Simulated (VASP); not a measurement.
Computed with LDA (Ceperley-Alder, Perdew-Zunger), VASP's LDA PAW potentials (set 64) (plane waves; VASP).

VASP ran on this input.

**POSCAR**
```
TePb
1.0
  0.0000000000   3.1930218031   3.1930218031
  3.1930218031   0.0000000000   3.1930218031
  3.1930218031   3.1930218031   0.0000000000
Te Pb
1 1
Cart
  0.0000000000   0.0000000000   0.0000000000
  3.1930218031   3.1930218031   3.1930218031
```

**KPOINTS**
```
Automatic mesh
0
Gamma
7 7 7
0 0 0
```

INCAR:
```
ALGO  =  Normal
EDIFF  =  1E-6
EDIFFG  =  -0.01
ENCUT  =  400
IBRION  =  2
ISIF  =  3
ISMEAR  =  0
LASPH  =  T
LCHARG  =  F
LMAXMIX  =  4
LREAL  =  F
LWAVE  =  F
NELM  =  100
NSW  =  60
PREC  =  Accurate
SIGMA  =  0.05
SYSTEM  =  TePb
```

POTCAR, in this order: Te Pb_d (LDA.64 set). Program: vasp_std.

The run wrote:

File OUTCAR:
```
 ion  position               nearest neighbor table
   1  0.000  0.000  0.000-   2 3.19   2 3.19   2 3.19   2 3.19   2 3.19   2 3.19
   2  0.500  0.500  0.500-   1 3.19   1 3.19   1 3.19   1 3.19   1 3.19   1 3.19
  LATTYP: Found a face centered cubic cell.
 ALAT       =     6.3860436062
 Subroutine PRICEL returns:
 Original cell was already a primitive cell.
 Subroutine GETGRP returns: Found 48 space group operations
The static configuration has the point symmetry O_h .
The dynamic configuration has the point symmetry O_h .
 Subroutine INISYM returns: Found 48 space group operations
 Subroutine IBZKPT returns following result:
 Found     20 irreducible k-points:

 Following reciprocal coordinates:
            Coordinates               Weight
  0.000000  0.000000  0.000000      1.000000
  0.142857  0.000000  0.000000      8.000000
  0.285714  0.000000  0.000000      8.000000
  0.428571  0.000000  0.000000      8.000000
  0.142857  0.142857  0.000000      6.000000
  0.285714  0.142857  0.000000     24.000000
  0.428571  0.142857  0.000000     24.000000
 -0.428571  0.142857  0.000000     24.000000
 -0.285714  0.142857  0.000000     24.000000
 -0.142857  0.142857  0.000000     12.000000
  0.285714  0.285714  0.000000      6.000000
  0.428571  0.285714  0.000000     24.000000
 -0.428571  0.285714  0.000000     24.000000
 -0.285714  0.285714  0.000000     12.000000
  0.428571  0.428571  0.000000      6.000000
 -0.428571  0.428571  0.000000     12.000000
  0.428571  0.285714  0.142857     24.000000
 -0.428571  0.285714  0.142857     48.000000
 -0.428571  0.428571  0.142857     24.000000
 -0.285714  0.428571  0.142857     24.000000
   k-points           NKPTS =     20   k-points in BZ     NKDIM =     20   number of bands    NBANDS=     14
   number of dos      NEDOS =    301   number of ions     NIONS =      2
   total plane-waves  NPLWV =  27000
   dimension x,y,z NGX =    30 NGY =   30 NGZ =   30
   dimension x,y,z NGXF=    60 NGYF=   60 NGZF=   60
   ions per type =               1   1
   PREC   = accura    normal or accurate (medium, high low for compatibility)
   ISTART =      0    job   : 0-new  1-cont  2-samecut
   ICHARG =      2    charge: 1-file 2-atom 10-const
   ISPIN  =      1    spin polarized calculation?
   LNONCOLLINEAR =      F non collinear calculations
   LSORBIT =      F    spin-orbit coupling
   INIWAV =      1    electr: 0-lowe 1-rand  2-diag
   ENCUT  =  400.0 eV  29.40 Ry    5.42 a.u.   7.36  7.36  7.36*2*pi/ulx,y,z
   NELM   =    100;   NELMIN=  2; NELMDL= -5     # of ELM steps
   EDIFF  = 0.1E-05   stopping-criterion for ELM
   LREAL  =      F    real-space projection
   NLSPLINE    = F    spline interpolate recip. space projectors
   LMAXMIX     =    4 max onsite mixed and CHGCAR
   VOSKOWN=      0    Vosko Wilk Nusair interpolation
   EDIFFG = -.1E-01   stopping-criterion for IOM
   NSW    =     60    number of steps for IOM
   NBLOCK =      1;   KBLOCK =     60    inner block; outer block
   IBRION =      2    ionic relax: 0-MD 1-quasi-New 2-CG
   NFREE  =      1    steps in history (QN), initial steepest desc. (CG)
   ISIF   =      3    stress and relaxation
   ISYM   =      2    0-nonsym 1-usesym 2-fastsym
   TEIN   =    0.0    initial temperature
   TEBEG  =    0.0;   TEEND  =   0.0 temperature during run
   SMASS  =  -3.00    Nose mass-parameter (am)
   PSTRESS=    0.0 pullay stress
   NELECT =      20.0000    total number of electrons
   EFERMI =   0.00;   METHOD = LEGACY
   ISMEAR =     0;   SIGMA  =   0.05  broadening in eV -4-tet -1-fermi 0-gaus
   IALGO  =     38    algorithm
   LDIAG  =      T    sub-space diagonalisation (order eigenvalues)
   IMIX   =      4    mixing-type and parameters
     AMIX     =   0.40;   BMIX     =  1.00
     AMIX_MAG =   1.60;   BMIX_MAG =  1.00
...
```

OSZICAR:
```
       N       E                     dE             d eps       ncg     rms          rms(c)
DAV:   1     0.136792300718E+03    0.13679E+03   -0.79698E+03   560   0.113E+03
DAV:   2     0.167544745644E+01   -0.13512E+03   -0.13307E+03   572   0.310E+02
DAV:   3    -0.862840153280E+01   -0.10304E+02   -0.10207E+02   752   0.912E+01
DAV:   4    -0.888192504095E+01   -0.25352E+00   -0.25346E+00   602   0.167E+01
DAV:   5    -0.889185186267E+01   -0.99268E-02   -0.99267E-02   780   0.333E+00    0.372E+00
DAV:   6    -0.878496759098E+01    0.10688E+00   -0.24603E-01   766   0.426E+00    0.230E+00
DAV:   7    -0.877764583368E+01    0.73218E-02   -0.67567E-02   702   0.157E+00    0.902E-01
DAV:   8    -0.877697918895E+01    0.66664E-03   -0.80884E-03   668   0.103E+00    0.128E-01
DAV:   9    -0.877691270668E+01    0.66482E-04   -0.10193E-03   760   0.355E-01    0.393E-02
DAV:  10    -0.877690616032E+01    0.65464E-05   -0.75167E-05   668   0.835E-02    0.234E-02
DAV:  11    -0.877690662067E+01   -0.46035E-06   -0.21995E-05   710   0.382E-02    0.119E-02
DAV:  12    -0.877690660872E+01    0.11951E-07   -0.13200E-06   466   0.990E-03
   1 F= -.87769066E+01 E0= -.87769066E+01  d E =-.877691E+01
       N       E                     dE             d eps       ncg     rms          rms(c)
DAV:   1    -0.877867936069E+01   -0.17727E-02   -0.55483E-02   698   0.428E+00    0.226E-01
DAV:   2    -0.877717715651E+01    0.15022E-02   -0.31470E-03   692   0.105E+00    0.804E-02
DAV:   3    -0.877692577886E+01    0.25138E-03   -0.10812E-03   698   0.564E-01    0.163E-02
DAV:   4    -0.877692643558E+01   -0.65672E-06   -0.17335E-05   572   0.420E-02    0.130E-02
DAV:   5    -0.877692654282E+01   -0.10724E-06   -0.43399E-06   602   0.219E-02
   2 F= -.87769265E+01 E0= -.87769265E+01  d E =-.199341E-04
       N       E                     dE             d eps       ncg     rms          rms(c)
DAV:   1    -0.877722274533E+01   -0.29631E-03   -0.88609E-03   686   0.172E+00    0.902E-02
DAV:   2    -0.877698189840E+01    0.24085E-03   -0.50259E-04   692   0.420E-01    0.324E-02
DAV:   3    -0.877694126456E+01    0.40634E-04   -0.17454E-04   692   0.226E-01    0.644E-03
DAV:   4    -0.877694136703E+01   -0.10247E-06   -0.28004E-06   564   0.170E-02
   3 F= -.87769414E+01 E0= -.87769414E+01  d E =-.347583E-04
```

**OUTCAR**
```
------------------------ aborting loop because EDIFF is reached ----------------------------------------
  FORCE on cell =-STRESS in cart. coord.  units (eV):
  Direction    XX          YY          ZZ          XY          YZ          ZX
  --------------------------------------------------------------------------------------
  Total        0.0138047      0.0138047      0.0138047     -0.0000000     -0.0000000      0.0000000
  in kB        0.3403315      0.3403315      0.3403315     -0.0000000     -0.0000000      0.0000000
  external PRESSURE =       0.3403315 kB  Pullay stress =       0.0000000 kB
  volume of cell :       64.99
      direct lattice vectors                 reciprocal lattice vectors
    -0.000000000  3.191062330  3.191062330    -0.156687632  0.156687632  0.156687632
     3.191062330 -0.000000000  3.191062330     0.156687632 -0.156687632  0.156687632
     3.191062330  3.191062330 -0.000000000     0.156687632  0.156687632 -0.156687632
  FREE ENERGIE OF THE ION-ELECTRON SYSTEM (eV)
  ---------------------------------------------------
  free  energy   TOTEN  =        -8.7769413670 eV

  energy  without entropy=       -8.7769413670  energy(sigma->0) =       -8.77694137

 reached required accuracy - stopping structural energy minimisation
```
(Selected blocks of OUTCAR.)

### CONTCAR
```
TePb
   1.00000000000000
    -0.0000000000000000    3.1910623304987840    3.1910623304987840
     3.1910623304987840   -0.0000000000000000    3.1910623304987840
     3.1910623304987840    3.1910623304987840   -0.0000000000000000
  Te              Pb
     1     1
Direct
     0.0000000000000000    0.0000000000000000    0.0000000000000000
     0.5000000000000000    0.5000000000000000    0.5000000000000000
```

### OUTCAR
```
 val. band max:        5.7884748411   @ k =   0.4286   0.0000   0.0000

 cond. band min:       6.6711047027   @ k =   0.4286   0.0000   0.0000


 Fermi energy:         6.0750487998

 k-point     1 :       0.0000    0.0000    0.0000
  band No.  band energies     occupation
      1     -10.8275      2.00000
      2     -10.8275      2.00000
      3     -10.8105      2.00000
      4     -10.8105      2.00000
      5     -10.8105      2.00000
      6      -6.4632      2.00000
      7       0.3319      2.00000
      8       4.4191      2.00000
      9       4.4191      2.00000
     10       4.4191      2.00000
     11       9.9398      0.00000
     12       9.9398      0.00000
     13       9.9398      0.00000
     14      11.6055      0.00000

 k-point     2 :       0.1429    0.0000    0.0000
  band No.  band energies     occupation
      1     -10.8303      2.00000
      2     -10.8303      2.00000
      3     -10.8099      2.00000
      4     -10.8072      2.00000
      5     -10.8072      2.00000
      6      -6.2794      2.00000
      7      -0.2878      2.00000
      8       4.4755      2.00000
      9       4.4755      2.00000
     10       4.7704      2.00000
     11       8.9634      0.00000
     12       9.1735      0.00000
     13       9.1735      0.00000
     14      11.4064      0.00000

 k-point     3 :       0.2857    0.0000    0.0000
  band No.  band energies     occupation
      1     -10.8379      2.00000
      2     -10.8379      2.00000
      3     -10.8089      2.00000
      4     -10.7986      2.00000
      5     -10.7986      2.00000
      6      -5.7575      2.00000
      7      -1.5585      2.00000
      8       4.6501      2.00000
      9       4.6501      2.00000
     10       5.3269      2.00000
     11       7.6248      0.00000
     12       7.9724      0.00000
     13       7.9724      0.00000
     14      11.9790      0.00000

 k-point     4 :       0.4286    0.0000    0.0000
  band No.  band energies     occupation
...
```

Unless said otherwise, spin-orbit coupling is left out, though it shifts the bands of the heavy elements here. The Γ-centred 7 7 7 mesh misses the L point, where PbTe has its band edges, so the band edges printed above are only those of the mesh and give too wide a gap.

The structure comes from a computed database's TePb entry (Fm-3m); how it stands against other phases isn't given here. This run relaxes it. Symmetry was kept, so distortions that lower it aren't found. The start is the result of an earlier pass.
